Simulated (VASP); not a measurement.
```yaml
crystal:
  lattice:
    - [0.00000, 3.09567, 3.09567]
    - [3.09567, 0.00000, 3.09567]
    - [3.09567, 3.09567, 0.00000]
  atoms:
    - { symbol: Cd, position: [0.00000, 0.00000, 0.00000] }
    - { symbol: Se, position: [0.26211, 0.23789, 0.26211] }
```

The numbers are results of PBE GGA, VASP's PBE PAW potentials (set 64) (plane waves; VASP), not measurements. Run with 480 eV cut-off, 8×8×8 Γ-centred mesh, Gaussian smearing of 0.050 eV, potentials Cd Se.

### Question
Which forces act on the atoms, in eV/Å?

### Answer

| atom | Fx | Fy | Fz |
|---|---|---|---|
| Cd1 | 0.000 | 0.316 | 0.000 |
| Se2 | 0.000 | -0.316 | 0.000 |

### Question
Give the stress tensor in GPa (positive for a compressed cell).

### Answer

```
 0.45   0.00  -1.06
 0.00   0.35   0.00
-1.06   0.00   0.45
```
The pressure is its mean diagonal, 0.42 GPa.

The compound is CdSe in the zinc blende structure, whereas wurtzite is the usual form. This cell was strained or had an atom moved on purpose.
